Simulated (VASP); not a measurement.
Computed with PBE GGA, VASP's PBE PAW potentials (set 64) (plane waves; VASP 6.6.1).

VASP ran on this input.

POSCAR:
```
Be2C
1
    0.0000000000     2.1568490000     2.1568490000
    2.1568490000     0.0000000000     2.1568490000
    2.1568490000     2.1568490000     0.0000000000
Be C
2 1
Direct
  0.7500000000   0.7500000000   0.7500000000
  0.2500000000   0.2500000000   0.2500000000
  0.0000000000   0.0000000000   0.0000000000
```

### KPOINTS
```
K-points
0
gamma
 7 7 7
0 0 0
```

**INCAR**
```
LREAL = .False.   # projection in real space or not
LASPH = .True.
GGA = PE   # PBE
LWAVE = .False.
PREC = Accurate
ISIF = 2   # forces and stress, cell fixed
ISMEAR = -1
ENCUT = 400   # plane-wave cut-off (eV)
SIGMA = 0.01   # width (eV)
EDIFF = 1E-6
ALGO = Normal   # blocked Davidson
LCHARG = .False.
NELM = 100   # most electronic steps
SYSTEM = Be2C
```

POTCAR, in this order: Be C (PBE.64 set). Program: vasp_std.

The resulting files:

File OSZICAR:
```
       N       E                     dE             d eps       ncg     rms          rms(c)
DAV:   1    -0.642119449584E+00   -0.64212E+00   -0.34852E+03   320   0.744E+02
DAV:   2    -0.182590965195E+02   -0.17617E+02   -0.16200E+02   480   0.105E+02
DAV:   3    -0.185600152248E+02   -0.30092E+00   -0.30092E+00   352   0.152E+01
DAV:   4    -0.185623770762E+02   -0.23619E-02   -0.23619E-02   520   0.123E+00
DAV:   5    -0.185623780181E+02   -0.94184E-06   -0.94181E-06   352   0.168E-02    0.537E+00
DAV:   6    -0.175234037513E+02    0.10390E+01   -0.40361E+00   328   0.113E+01    0.221E+00
DAV:   7    -0.174638273504E+02    0.59576E-01   -0.16517E-01   464   0.326E+00    0.128E+00
DAV:   8    -0.174544525829E+02    0.93748E-02   -0.10005E-02   320   0.147E+00    0.146E-01
DAV:   9    -0.174544876010E+02   -0.35018E-04   -0.53773E-05   528   0.689E-02    0.113E-01
DAV:  10    -0.174545278794E+02   -0.40278E-04   -0.13604E-04   344   0.101E-01    0.121E-02
DAV:  11    -0.174545238900E+02    0.39894E-05   -0.34473E-05   368   0.332E-02    0.246E-03
DAV:  12    -0.174545238657E+02    0.24283E-07   -0.85576E-07   216   0.924E-03
   1 F= -.17454524E+02 E0= -.17454524E+02  d E =-.192417E-12
```

**OUTCAR**
```
------------------------ aborting loop because EDIFF is reached ----------------------------------------
  FORCE on cell =-STRESS in cart. coord.  units (eV):
  Direction    XX          YY          ZZ          XY          YZ          ZX
  --------------------------------------------------------------------------------------
  Total        0.1561073      0.1561073      0.1561073      0.0000000      0.0000000     -0.0000000
  in kB       12.4636283     12.4636283     12.4636283      0.0000000      0.0000000     -0.0000000
  external PRESSURE =      12.4636283 kB  Pullay stress =       0.0000000 kB
  volume of cell :       20.07
      direct lattice vectors                 reciprocal lattice vectors
     0.000000000  2.156849000  2.156849000    -0.231819659  0.231819659  0.231819659
     2.156849000  0.000000000  2.156849000     0.231819659 -0.231819659  0.231819659
     2.156849000  2.156849000  0.000000000     0.231819659  0.231819659 -0.231819659
  FREE ENERGIE OF THE ION-ELECTRON SYSTEM (eV)
  ---------------------------------------------------
  free  energy   TOTEN  =       -17.4545238657 eV

  energy  without entropy=      -17.4545238657  energy(sigma->0) =      -17.45452387
```
(Selected blocks of OUTCAR.)

At this cut-off the stress carries a Pulay error, which pulls relaxed volumes low.

The structure comes from a computed database's Be2C entry; how it stands against other phases isn't given here. The cell was not relaxed at this level.
